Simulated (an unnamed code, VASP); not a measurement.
# Cross-check of SiC between VASP and the unnamed code, part 2 of 2

Aim: how closely do two programs agree when they are given the same cell, functional and k mesh? The cell is generated by rule, not measured, and may not be a known phase. The cell comes out of the VASP series on this material, whose earlier steps may have relaxed, scaled or displaced it; both programs get it as it stands.

VASP 6.6.1 and the unnamed code.

So far. Step 2 (unnamed code: single point, PBE): The run ends at a pressure of 12.07 GPa, with forces up to 0.0012 eV/Å. Step 3 (VASP: single point, PBE): The run ends at a pressure of 11.68 GPa, with forces up to 4.0e-4 eV/Å.

## Step 6: VASP: band structure, PBE

Level of this step: PBE; plane waves and PAW (Si, C) (VASP).

The same cell, functional, mesh and smearing now go to VASP, with its own data sets and cutoff.

The input, INCAR:

```
SYSTEM = SiC
PREC = Normal
ENCUT = 440
EDIFF = 1E-06
NELM = 120
ISMEAR = 0
SIGMA = 0.03
LREAL = Auto
ALGO = Fast
GGA = PE
NBANDS = 54
LORBIT = 11
LWAVE = .FALSE.
LCHARG = .TRUE.
KPAR = 4
IDIPOL = 3
LDIPOL = .TRUE.
DIPOL = 0.5 0.5 0.5
LVHAR = .TRUE.
LVACPOTAV = .TRUE.
NEDOS = 1500
```

The input, POSCAR:

```
SiC
1.0
    3.0038357033      0.0000000000      0.0000000000
    0.0000000000      4.2480651907      0.0000000000
    0.0000000000      0.0000000000     28.5120292880
Si C
9 9
Direct
    0.0000000000      0.0413730629      0.2880570464
    0.5000000000      0.4908301332      0.3331602458
    0.0000000000      0.9935236906      0.3904793717
    0.5000000000      0.4913180191      0.4448681594
    0.0000000000      0.9926161346      0.5000000000
    0.5000000000      0.4913180191      0.5551318406
    0.0000000000      0.9935236906      0.6095206283
    0.5000000000      0.4908301332      0.6668397542
    0.0000000000      0.0413730629      0.7119429536
    0.0000000000      0.7423068407      0.3348412146
    0.5000000000      0.2500499712      0.2784916479
    0.0000000000      0.7466174505      0.4450792417
    0.5000000000      0.2490491095      0.3897063058
    0.0000000000      0.7466174505      0.5549207583
    0.5000000000      0.2472473102      0.5000000000
    0.0000000000      0.7423068407      0.6651587854
    0.5000000000      0.2490491095      0.6102936942
    0.5000000000      0.2500499712      0.7215083521
```

The input, KPOINTS:

```
Automatic mesh
0
Gamma
8 6 1
0 0 0
```

The input, KPOINTS_OPT:

```
Line mode
14
Line-mode
Reciprocal
  0.00000000   0.00000000   0.00000000 GAMMA
  0.50000000   0.00000000   0.00000000 X

  0.50000000   0.00000000   0.00000000 X
  0.50000000   0.50000000   0.00000000 S

  0.50000000   0.50000000   0.00000000 S
  0.00000000   0.50000000   0.00000000 Y

  0.00000000   0.50000000   0.00000000 Y
  0.00000000   0.00000000   0.00000000 GAMMA

  0.00000000   0.00000000   0.00000000 GAMMA
  0.50000000   0.50000000   0.00000000 S
```

The projector-augmented-wave data sets are Si and C (PBE family, release 64).

On the command line:

```sh
> mpirun -np 4 vasp_std
```

Numbers of over 12 decimals in the logs are rounded to 6 here.

What it wrote:

```text
[banner, memory and clock lines left out]
running    4 mpi-ranks, on    1 nodes
[...]
LDA part: xc-table for (Slater+PW92), standard interpolation
 POSCAR, INCAR and KPOINTS ok, starting setup
[...]
entering main loop
       N       E                     dE             d eps       ncg     rms          rms(c)
DAV:   1     0.356164753222E+03    0.35616E+03   -0.27708E+04  2168   0.977E+02
DAV:   2    -0.102144129854E+03   -0.45831E+03   -0.43903E+03  2902   0.229E+02
DAV:   3    -0.147405218897E+03   -0.45261E+02   -0.44637E+02  2688   0.696E+01
DAV:   5    -0.149545015963E+03   -0.75015E-01   -0.74965E-01  2976   0.289E+00    0.278E+01
[...]
RMM:  23    -0.130009402266E+03   -0.49692E-05   -0.59346E-07  1946   0.209E-03    0.500E-04
RMM:  24    -0.130009403841E+03   -0.15747E-05   -0.14577E-07  1328   0.973E-04    0.215E-04
RMM:  25    -0.130009404603E+03   -0.76228E-06   -0.84809E-08  1262   0.817E-04
|                                                                             |
[...]
|     workfunction values.                                                    |
|                                                                             |

   1 F= -.13000940E+03 E0= -.13000940E+03  d E =-.258722E-12
 Start KPOINTS_OPT (optional k-point list driver)
k-point batch [1-20\70]
       N       E                     dE             ncg
DAV:   1     0.206960603156E+04   -0.28186E+05     2160
DAV:   2    -0.593556784469E+04   -0.80052E+04     2808
DAV:   3    -0.670057221025E+04   -0.76500E+03     2576
DAV:   4    -0.673397404479E+04   -0.33402E+02     2904
[...]
DAV:   8    -0.673513505785E+04   -0.11620E-03     2816
DAV:   9    -0.673513506409E+04   -0.62353E-05     2368
DAV:  10    -0.673513506442E+04   -0.33215E-06     1536
[...]
k-point batch [61-70\70]
       N       E                     dE             ncg
DAV:   1     0.183299476454E+04   -0.17768E+05     1080
DAV:   2    -0.213235277953E+04   -0.39653E+04     1520
DAV:   3    -0.248286164445E+04   -0.35051E+03     1304
DAV:   4    -0.249684732034E+04   -0.13986E+02     1528
[...]
DAV:   8    -0.249732183444E+04   -0.72877E-04     1424
DAV:   9    -0.249732183876E+04   -0.43153E-05     1272
DAV:  10    -0.249732183897E+04   -0.20750E-06      920
```

From OUTCAR (step 6):

```text
  Total       23.6806845     13.8038963     -1.0883442      0.0000000      0.0000000      0.0000000
  in kB      104.2820013     60.7878514     -4.7927125      0.0000000      0.0000000      0.0000000
  external PRESSURE =      53.4257134 kB  Pullay stress =       0.0000000 kB

 POSITION                                       TOTAL-FORCE (eV/Angst)
 -----------------------------------------------------------------------------------
      0.00000      0.17576      8.21309         0.000000     -0.006495      0.019857
      1.50192      2.08508      9.49907         0.000000      0.000306     -0.008529
      0.00000      4.22055     11.13336         0.000000      0.004795      0.009890
      1.50192      2.08715     12.68409         0.000000     -0.002041     -0.002141
      0.00000      4.21670     14.25601         0.000000     -0.010712      0.000000
      1.50192      2.08715     15.82794         0.000000     -0.002041      0.002141
      0.00000      4.22055     17.37867         0.000000      0.004795     -0.009890
      1.50192      2.08508     19.01295         0.000000      0.000306      0.008529
      0.00000      0.17576     20.29894         0.000000     -0.006495     -0.019857
      0.00000      3.15337      9.54700         0.000000      0.009492      0.020232
      1.50192      1.06223      7.94036        -0.000000     -0.004689      0.003494
      0.00000      3.17168     12.69011         0.000000      0.000599      0.002685
      1.50192      1.05798     11.11132        -0.000000     -0.004534      0.018592
      0.00000      3.17168     15.82192         0.000000      0.000599     -0.002685
[...]
-----------------------------------------------------------------------------------
    total drift:                                0.000000     -0.014101     -0.000003

  FREE ENERGIE OF THE ION-ELECTRON SYSTEM (eV)
  ---------------------------------------------------
  free  energy   TOTEN  =      -130.0094046028 eV

  energy  without entropy=     -130.0094046028  energy(sigma->0) =     -130.00940460

[... 3 further parts left out ...]
[key lines of the parts left out:]
E-fermi :   1.6500
```

## Step 7: Differences

What differs besides the data sets and the points named for the pairs above, as far as they apply: the cutoff is 420 eV in the unnamed code and 440 eV in VASP (PREC = Normal, projectors in real space). Total energies have different zeros and are not compared.

The two programs side by side:

| quantity | unnamed code | VASP | difference |
| --- | --- | --- | --- |
| gap over the path points (eV) | 0.397 | 0.389 | +0.008 |

Levels at points of the path, from each program's valence-band top (eV; 4 filled, then empty):

```csv
k (reciprocal lattice),unnamed code,VASP
0.000 0.000 0.000,-0.38 -0.34 -0.20 -0.20 1.31 2.14 2.90,-0.38 -0.34 -0.20 -0.20 1.30 2.13 2.88
0.077 0.000 0.000,-0.68 -0.56 -0.39 -0.28 1.61 2.47 2.97,-0.68 -0.56 -0.39 -0.28 1.61 2.46 2.96
0.154 0.000 0.000,-1.29 -1.24 -0.49 -0.46 2.10 2.75 3.09,-1.29 -1.24 -0.50 -0.47 2.09 2.74 3.08
0.269 0.000 0.000,-1.97 -1.43 -0.74 -0.63 2.22 2.37 3.15,-1.97 -1.43 -0.74 -0.63 2.21 2.36 3.14
0.346 0.000 0.000,-2.35 -1.61 -0.73 -0.63 1.56 1.60 2.42,-2.35 -1.62 -0.73 -0.63 1.55 1.59 2.42
0.423 0.000 0.000,-2.55 -1.93 -0.54 -0.45 0.82 0.87 1.81,-2.56 -1.93 -0.54 -0.45 0.82 0.86 1.80
0.500 0.000 0.000,-2.35 -2.30 -0.32 -0.24 0.40 0.50 1.52,-2.36 -2.30 -0.32 -0.24 0.39 0.49 1.51
0.500 0.077 0.000,-2.33 -2.27 -0.31 -0.22 0.52 0.57 1.71,-2.33 -2.28 -0.31 -0.22 0.51 0.56 1.71
0.500 0.192 0.000,-2.25 -2.14 -0.23 -0.15 0.94 1.01 2.50,-2.25 -2.15 -0.23 -0.15 0.94 1.00 2.49
0.500 0.269 0.000,-2.19 -2.01 -0.16 -0.09 1.29 1.36 3.10,-2.20 -2.02 -0.16 -0.09 1.28 1.35 3.10
```

At this near-relaxed geometry the largest component of a force difference is 19 meV/Å. Among the levels compared (up to four filled and three empty ones at each point), filled levels agree within 8 meV and empty ones within 15 meV.

## Step 8: Results

| Property | Result |
| --- | --- |
| difference in gap on the k mesh (single point, PBE) | 0.0053 eV |
| difference in gap over the path points (band structure, PBE) | 0.0084 eV |

What this shows: The difference in gap over the path points is 0.0084 eV (band structure, PBE), within the 0.08 eV picked in this series as the mark of a large difference. How closely two codes agree says nothing of how well the functional describes the real material.

[Lines on the potential files, build, host, timing and source positions are cut from VASP's logs without a mark.]

[Logs are printed without paths, hosts, clocks, repeated set-up lines and the standing remarks that a program may print on its own settings, such as how far it seeks lower states.]

[Hosts, paths, dates, database ids (printed as entryN), source tags and the programs' standing remarks are cut or masked in the printed files.]
